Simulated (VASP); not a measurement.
All values below come from HSE06 screened hybrid, VASP's PBE PAW potentials (set 64) (plane waves; VASP 6.6.1).

Input for VASP

INCAR:
```
SYSTEM = OSi64
PREC = Normal
ENCUT = 400
EDIFF = 1E-5
NELM = 50
ALGO = Normal
LREAL = Auto
LASPH = .TRUE.
ISMEAR = 0
SIGMA = 0.05
GGA = PE
LWAVE = .FALSE.
LCHARG = .FALSE.
NELMIN = 4
ISYM = 0
HFSCREEN = 0.2
AEXX = 0.25
LHFCALC = .TRUE.
PRECFOCK = Fast
ISIF = 0
```

File POSCAR:
```
OSi64
1
   10.9370747000     0.0000000000     0.0000000000
    0.0000000000    10.9370747000     0.0000000000
    0.0000000000     0.0000000000    10.9370747000
Si O
64 1
Direct
  0.5004109697   0.9974245245   0.9986078159
  0.6261795772   0.1231152167   0.1228862214
  0.7524902073   0.2492196088   0.9990415182
  0.8746756607   0.3749684776   0.1240238429
  0.7499288403   0.9997728307   0.2495134260
  0.8742596313   0.1241864330   0.3750644550
  0.9999062546   0.9994771347   0.9992486484
  0.1245052068   0.1250791830   0.1256485188
  0.2500853988   0.2500583592   0.0009934698
  0.3747273731   0.3747484389   0.1269948329
  0.4997015758   0.4996470923   0.0012403579
  0.6245386556   0.6250405957   0.1260541473
  0.7501685455   0.7497631675   0.9995997607
  0.8750937425   0.8745422857   0.1262142893
  0.2491599312   0.9981179510   0.2486284599
  0.3768912031   0.1190518277   0.3725795842
  0.5022402235   0.2478193430   0.2479106933
  0.6310533120   0.3727354721   0.3725788811
  0.7520211412   0.5002965556   0.2485654111
  0.8751078970   0.6251129486   0.3750229679
  0.5000738368   0.9984736896   0.5005421100
  0.6241406153   0.1255466854   0.6248652187
  0.7515049914   0.2494234236   0.5005615205
  0.8745178273   0.3748485189   0.6264823904
  0.7500963371   0.9996161839   0.7479600626
  0.8760787176   0.1239828873   0.8737982187
  0.9976916284   0.5002269571   0.9986708635
  0.1240071701   0.6252091893   0.1230696113
  0.2494756750   0.7520159111   0.9991378233
  0.3746071613   0.8754773068   0.1239710391
  0.9969329844   0.2492250599   0.2484088219
  0.1179784667   0.3762868986   0.3721175794
  0.2485913346   0.5015778931   0.2492571307
  0.3736058661   0.6323333355   0.3719131533
  0.5004868187   0.7534545707   0.2482595708
  0.6254614795   0.8754498532   0.3752802205
  0.0023036029   0.0020396421   0.4971853489
  0.1290714063   0.1289209311   0.6211341398
  0.2763802627   0.2768690751   0.4794371358
  0.3759393753   0.3743610479   0.6502518926
  0.4763004855   0.4767371280   0.4804764201
  0.6191016730   0.6190924333   0.6202198254
  0.7473296436   0.7471860871   0.4975371137
  0.8748485855   0.8743089359   0.6239369621
  0.2498501562   0.0024948407   0.7477743507
  0.3739576753   0.1222136405   0.8785574274
  0.5038494025   0.2460979833   0.7590601208
  0.6274983448   0.3754617685   0.8789831853
  0.7466733139   0.4999845474   0.7476479809
  0.8734767080   0.6249451881   0.8736595389
  0.0002904001   0.7491638862   0.2491771315
  0.1244296134   0.8742390135   0.3748132253
  0.9981078405   0.4997540893   0.5004101262
  0.1260354064   0.6236749451   0.6241458427
  0.2499569367   0.7517031728   0.5003996506
  0.3749992223   0.8748635993   0.6265553405
  0.0025320856   0.2497680482   0.7474771661
  0.1224870526   0.3739017214   0.8781578205
  0.2468605672   0.5030564223   0.7579852723
  0.3756095960   0.6272117026   0.8785457700
  0.5001997874   0.7467896179   0.7475241593
  0.6254212498   0.8731558107   0.8737684064
  0.0001461432   0.7493853261   0.7477733866
  0.1243372062   0.8754504755   0.8738728326
  0.3725929991   0.3798201097   0.4045427906
```

File KPOINTS:
```
Automatic mesh
0
Gamma
1 1 1
0 0 0
```

POTCAR, in this order: Si O (PBE.64 set). Program: vasp_gam. Read from the step before: WAVECAR.

Output of the run:

File OSZICAR:
```
       N       E                     dE             d eps       ncg     rms          rms(c)
DAV:   1    -0.403654031903E+03   -0.40365E+03   -0.12726E+01   328   0.819E+00    0.192E+01
DAV:   2    -0.403783732005E+03   -0.12970E+00   -0.64210E-01   360   0.158E+00    0.127E+01
DAV:   3    -0.403757458936E+03    0.26273E-01   -0.31837E-02   476   0.596E-01    0.764E+00
DAV:   4    -0.403753810870E+03    0.36481E-02   -0.63587E-02   348   0.458E-01    0.443E+00
DAV:   5    -0.403751940015E+03    0.18709E-02   -0.54355E-03   356   0.156E-01    0.257E+00
DAV:   6    -0.403750627637E+03    0.13124E-02   -0.46373E-03   428   0.157E-01    0.144E+00
DAV:   7    -0.403750672326E+03   -0.44690E-04   -0.21154E-03   348   0.757E-02    0.829E-01
DAV:   8    -0.403750484383E+03    0.18794E-03   -0.17542E-04   424   0.484E-02    0.478E-01
DAV:   9    -0.403750493946E+03   -0.95633E-05   -0.48436E-04   348   0.371E-02    0.262E-01
DAV:  10    -0.403750488464E+03    0.54823E-05   -0.27801E-05   284   0.140E-02
   1 F= -.40375049E+03 E0= -.40375049E+03  d E =-.304275E-16
```

### OUTCAR
```
------------------------ aborting loop because EDIFF is reached ----------------------------------------
  volume of cell :     1308.29
      direct lattice vectors                 reciprocal lattice vectors
    10.937074700  0.000000000  0.000000000     0.091432127  0.000000000  0.000000000
     0.000000000 10.937074700  0.000000000     0.000000000  0.091432127  0.000000000
     0.000000000  0.000000000 10.937074700     0.000000000  0.000000000  0.091432127
 POSITION                                       TOTAL-FORCE (eV/Angst)
 -----------------------------------------------------------------------------------
      5.47303     10.90891     10.92185         0.005257     -0.003021      0.032667
      6.84857      1.34652      1.34402        -0.015338      0.027488     -0.010416
      8.23004      2.72573     10.92659        -0.001088     -0.004876      0.031502
      9.56639      4.10106      1.35646         0.007072      0.000541     -0.017775
      8.20203     10.93459      2.72895         0.006701     -0.008684      0.021777
      9.56184      1.35824      4.10211         0.006383      0.017306     -0.037285
     10.93605     10.93136     10.92886         0.001972      0.008136      0.034563
      1.36172      1.36800      1.37423         0.004163     -0.010445     -0.025357
      2.73520      2.73491      0.01087        -0.010267     -0.001387      0.032398
      4.09842      4.09865      1.38895         0.003807      0.003346     -0.036210
      5.46527      5.46468      0.01357        -0.005430      0.004377      0.036361
      6.83063      6.83612      1.37866         0.017033      0.005964     -0.028854
      8.20465      8.20022     10.93270        -0.013125     -0.005857      0.019403
      9.57097      9.56493      1.38042        -0.006129     -0.003687     -0.039400
      2.72508     10.91649      2.71927        -0.001739     -0.007423      0.028747
      4.12209      1.30208      4.07493         0.011147      0.016066     -0.028030
      5.49304      2.71042      2.71142        -0.009413      0.005108      0.033998
      6.90188      4.07664      4.07492        -0.017754     -0.002308     -0.028493
      8.22491      5.47178      2.71858        -0.001727     -0.005632      0.031286
      9.57112      6.83691      4.10165         0.004466     -0.013115     -0.039212
      5.46934     10.92038      5.47447        -0.002195     -0.002409      0.032079
      6.82627      1.37311      6.83420         0.015686     -0.017732     -0.012394
      8.21927      2.72796      5.47468        -0.002152      0.006725      0.027053
      9.56467      4.09975      6.85188        -0.001211     -0.003627     -0.054561
      8.20386     10.93288      8.18050        -0.011102     -0.010754      0.023637
      9.58174      1.35601      9.55680         0.014761     -0.020457     -0.030204
     10.91183      5.47102     10.92254        -0.004653     -0.000357      0.029736
      1.35628      6.83796      1.34602         0.018725     -0.010384     -0.010435
      2.72853      8.22485     10.92765        -0.001607      0.006479      0.034110
      4.09711      9.57516      1.35588         0.002915     -0.003198     -0.014333
     10.90353      2.72579      2.71687         0.002790      0.003732      0.031040
      1.29034      4.11548      4.06988         0.005977      0.018417     -0.026036
      2.71886      5.48579      2.72614         0.005359     -0.004129      0.022581
      4.08616      6.91588      4.06764        -0.007444     -0.027121     -0.029603
      5.47386      8.24059      2.71523        -0.009009     -0.011246      0.033611
      6.84072      9.57486      4.10447        -0.013131      0.000276     -0.035888
      0.02519      0.02231      5.43775         0.010538      0.009907     -0.077243
      1.41166      1.41002      6.79339        -0.084167     -0.081843      0.168608
      3.02279      3.02814      5.24364         0.348200      0.350218     -0.379478
      4.11168      4.09441      7.11185        -0.002777     -0.001751      0.074389
      5.20933      5.21411      5.25501        -0.364352     -0.345830     -0.376459
      6.77116      6.77106      6.78339         0.080730      0.082704      0.157127
      8.17360      8.17203      5.44160        -0.007149     -0.007198     -0.073483
      9.56828      9.56238      6.82405         0.005121      0.006198      0.073878
      2.73263      0.02729      8.17846         0.039619     -0.003652      0.007713
      4.09000      1.33666      9.60885         0.012492      0.029896     -0.027377
      5.51064      2.69159      8.30190        -0.022362      0.005611      0.027832
      6.86300      4.10645      9.61350        -0.013475      0.001343     -0.032828
      8.16642      5.46837      8.17708         0.002090     -0.049683      0.018787
      9.55328      6.83507      9.55528         0.003553      0.032680     -0.019658
      0.00318      8.19366      2.72527        -0.013466      0.009416      0.021616
      1.36090      9.56162      4.09936         0.022456      0.000104     -0.034909
     10.91638      5.46585      5.47302        -0.000749     -0.001591      0.026370
      1.37846      6.82118      6.82633        -0.010653      0.010216     -0.008051
      2.73380      8.22143      5.47291        -0.000373      0.005991      0.027339
      4.10139      9.56845      6.85268        -0.000731     -0.005299     -0.055651
      0.02769      2.73173      8.17521        -0.004108      0.040240      0.012096
      1.33965      4.08939      9.60448         0.030225      0.007047     -0.027570
      2.69993      5.50197      8.29014         0.010230     -0.017166      0.032521
      4.10807      6.85986      9.60872         0.002523     -0.018048     -0.033871
      5.47072      8.16769      8.17573        -0.044723      0.007623      0.019927
      6.84028      9.54977      9.55647         0.023735      0.002847     -0.022518
      0.00160      8.19608      8.17845        -0.011216     -0.005910      0.029447
      1.35989      9.57487      9.55761        -0.026667      0.014538     -0.031260
      4.07508      4.15412      4.42451         0.015755     -0.024721      0.470640
 -----------------------------------------------------------------------------------
    total drift:                                0.004449      0.037185     -0.003686
  FREE ENERGIE OF THE ION-ELECTRON SYSTEM (eV)
  ---------------------------------------------------
  free  energy   TOTEN  =      -403.7504884641 eV

  energy  without entropy=     -403.7504884641  energy(sigma->0) =     -403.75048846

  exchange ACFDT corr.  =         0.00000000  see jH, gK, PRB 81, 115126
```
(Selected blocks of OUTCAR.)

The supercell is sampled at Γ alone, which is coarse: total energies, pressure and levels can be off, energies of defects by several tenths of an eV.

The cell is a supercell with a defect, built from Si (diamond): O_i, an oxygen interstitial. The oxygen here bridges two Si atoms that are second neighbours in the perfect crystal. This isn't the ground state, in which oxygen sits near the centre of a bond between nearest neighbours, so the energy is too high for the stable defect. The cell's shape comes from a PBE relaxation. The run is not spin-polarised, so no state with unpaired spins was tried.
